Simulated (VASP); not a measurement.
VASP runs on CaS (rock salt) share one base input (PBE GGA, plane waves, VASP's PBE PAW potentials (set 64)) and change the settings named in each case.

INCAR:
```
! general
SYSTEM=CaS
PREC  =Accurate
ENCUT =400   ! plane-wave cut-off (eV)
LREAL =F   ! projection in real space or not
LASPH =T   ! aspherical one-centre terms

! electronic loop
EDIFF =1E-6   ! SCF stop (eV)
NELM  =100   ! most electronic steps
ALGO  =Normal   ! blocked Davidson

! smearing
ISMEAR=0   ! Gaussian
SIGMA =0.05

! functional
GGA   =PE   ! PBE

! ions
ISIF  =2   ! forces and stress, cell fixed

! output
LWAVE =F
LCHARG=F
```

File POSCAR:
```
CaS
1
    0.0000000000     2.9019000000     2.9019000000
    2.9019000000     0.0000000000     2.9019000000
    2.9019000000     2.9019000000     0.0000000000
Ca S
1 1
Direct
  0.0000000000   0.0000000000   0.0000000000
  0.5000000000   0.5000000000   0.5000000000
```

### KPOINTS
```
Automatic mesh
0
Gamma
7 7 7
0 0 0
```

POTCAR, in this order: Ca_sv S (PBE.64 set). Program: vasp_std.

| change | E(σ→0) (eV/atom) | −TS (eV) |
|---|---|---|
| base run | -5.1745 | 0.0000 |
| NELECT = 15.5 | -5.6256 | -0.0029 |
| NELECT = 15.9 | -5.2809 | -0.0022 |
| NELECT = 15.98 | -5.1976 | -0.0002 |
| NELECT = 16.02 | [?] | -0.0005 |
| NELECT = 16.1 | -4.9186 | -0.0010 |
| NELECT = 16.5 | -3.8029 | -0.0022 |

Problem. One entry is withheld; supply it.

Solution. 
- NELECT = 16.02, E(σ→0) (eV/atom): -5.1259

Charged cells carry a uniform compensating background. Their total energies depend on the zero chosen for the average potential, so the fall in energy on removing electrons doesn't mean that the charged crystal is more stable. The small −TS terms come from the smearing and depend on the 7×7×7 mesh.

Left out are runs that ran out of time, are held back, or changed the cell or the kind of run, fixed moments of cells without a moment, rows past the twelfth, gaps on odd meshes, pressures of charged cells and columns that move by less than the noise.

The compound is CaS in the rock salt structure. The cell was not relaxed at this level.
